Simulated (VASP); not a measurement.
# GaHBrF: constrained RPA: interaction by choice of target states

GaHBrF, molecule in box, 4 atoms in the cell. PBE, constrained RPA for the effective Coulomb interaction; PAW potentials F_GW, Ga_d_GW, Br_GW, H_GW (PBE set).

Empty bands asked for: 150; Cutoff of the response function (eV): 100.

## Input

INCAR.step1:
```
SYSTEM = GaHBrF
ENCUT    = 420            ! plane-wave cutoff, eV
PREC     = Accurate       ! precision mode
ISMEAR   = -1             ! smearing method
SIGMA    = 0.02           ! smearing width, eV
LASPH    = .True.         ! aspherical terms in the spheres
EDIFF    = 1E-7           ! SCF threshold, eV
GGA      = PE             ! functional
ALGO     = Normal         ! electronic algorithm
NELM     = 150            ! most SCF steps
LWAVE    = .True.         ! write WAVECAR
LCHARG   = .False.        ! write CHGCAR
```

INCAR.step2, as INCAR.step1 but for:
```
- ALGO = Normal
- NELM = 150
+ ALGO = Exact
+ NELM = 1
+ NBANDS = 164
+ LOPTICS = .True.
```

INCAR.step3:
```
SYSTEM = GaHBrF
ENCUT    = 420            ! plane-wave cutoff, eV
PREC     = Accurate       ! precision mode
ISMEAR   = -1             ! smearing method
SIGMA    = 0.02           ! smearing width, eV
LASPH    = .True.         ! aspherical terms in the spheres
GGA      = PE             ! functional
ALGO     = CRPA           ! electronic algorithm
NBANDS   = 164            ! bands
ENCUTGW  = 100            ! cutoff of the response function
PRECFOCK = Fast         
LOCALIZED_BASIS= BLOCH        
LWAVE    = .False.        ! write WAVECAR
LCHARG   = .False.        ! write CHGCAR
NCRPA_BANDS= 14           
NTARGET_STATES= 14            
```

INCAR.step4, as INCAR.step3 but for:
```
- NCRPA_BANDS = 14
- NTARGET_STATES = 14
+ NCRPA_BANDS = 14 15
+ NTARGET_STATES = 14 15
```

INCAR.step5 to INCAR.step6 change the same tags again: NCRPA_BANDS = 13 14 15 16, 12 13 14 15 16 17; NTARGET_STATES = 13 14 15 16, 12 13 14 15 16 17.

INCAR.step7, as INCAR.step6 but for:
```
- NCRPA_BANDS = 12 13 14 15 16 17
- NTARGET_STATES = 12 13 14 15 16 17
+ NTARGET_STATES = 14 15
```

KPOINTS:
```
k-points
0
Gamma
  1 1 1
```

POSCAR:
```
GaHBrF
1.0
    8.7000000000      0.0000000000      0.0000000000
    0.0000000000      8.3300000000      0.0000000000
    0.0000000000      0.0000000000      6.9000000000
F Ga Br H
1 1 1 1
Direct
    0.3160402300      0.4322088900      0.5116087000
    0.5039137900      0.5031572700      0.4887681100
    0.6839597700      0.3303961600      0.6016811600
    0.5343965500      0.6696038400      0.3983188400
```

Commands (each step's output is kept before the next begins):
```
cat potpaw_PBE.64/F_GW/POTCAR potpaw_PBE.64/Ga_d_GW/POTCAR potpaw_PBE.64/Br_GW/POTCAR potpaw_PBE.64/H_GW/POTCAR > POTCAR
cp INCAR.step1 INCAR
mpirun -np 4 vasp_std > vasp.out
cp INCAR.step2 INCAR
mpirun -np 4 vasp_std > vasp.out
cp INCAR.step3 INCAR
mpirun -np 4 vasp_std > vasp.out
rm WFULL*.tmp
cp INCAR.step4 INCAR
mpirun -np 4 vasp_std > vasp.out
rm WFULL*.tmp
cp INCAR.step5 INCAR
mpirun -np 4 vasp_std > vasp.out
rm WFULL*.tmp
cp INCAR.step6 INCAR
mpirun -np 4 vasp_std > vasp.out
rm WFULL*.tmp
cp INCAR.step7 INCAR
mpirun -np 4 vasp_std > vasp.out
```

## Result

- Smallest screened Coulomb mean in the table (eV): 6.42
- Largest (eV): 8.31

Interaction by choice of target states:

| Target states | Number of target states | Screened Coulomb mean (eV) | Screened exchange between states (eV) | Bare exchange between states (eV) |
|---|---|---|---|---|
| HOMO | 1 | 8.31 | - | - |
| HOMO and LUMO | 2 | 6.53 | 0.06 | 0.08 |
| HOMO-1 to LUMO+1 | 4 | 6.42 | 0.27 | 0.41 |
| full screening, integrals of HOMO and LUMO | 2 | 6.53 | 0.06 | 0.08 |

Limits: the cutoff lies under the usual one of these potentials, so the numbers hold a basis-set error; the molecule sits in a small periodic box, whose images bear on all the integrals, and no larger one was tried; the means run over equal and unlike pairs of target states, whose integrals can move in opposite directions.

VASP 6.6.1 took 1969 s on 4 cores (AMD EPYC 9R45 (Zen 5)), a shared host.
